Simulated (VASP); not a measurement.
```
ZnS
1.0
    1.90120    -3.29297     0.00000
    1.90120     3.29297     0.00000
    0.00000     0.00000     6.23348
Zn S
2 2
Direct
  0.66667   0.33333   0.50022
  0.33333   0.66667   0.00022
  0.66667   0.33333   0.87478
  0.33333   0.66667   0.37478
```

The numbers are results of vdW-DF-cx, VASP's PBE PAW potentials (set 64) (plane waves; VASP), not measurements. Run with 520 eV cut-off, 8×8×4 Γ-centred mesh, tetrahedra with Blöchl corrections, potentials Zn S.

The cores are frozen, which limits the accuracy of field gradients.

Task: Give the principal components of the electric field gradient (V/Å²) and the asymmetry η at each nucleus.

Result: 
```
atom   Vxx   Vyy  Vzz     η
----  ----  ----  ---  ----
Zn1   -0.3  -0.3  0.6  0.02
Zn2   -0.3  -0.3  0.6  0.02
S3    -1.3  -1.3  2.5  0.00
S4    -1.3  -1.3  2.5  0.00
```

The compound is ZnS in the wurtzite structure, the high-temperature form. It was relaxed first. Every atom sits on a threefold axis, so η is exactly zero by symmetry; the 0.02 at Zn is numerical noise.
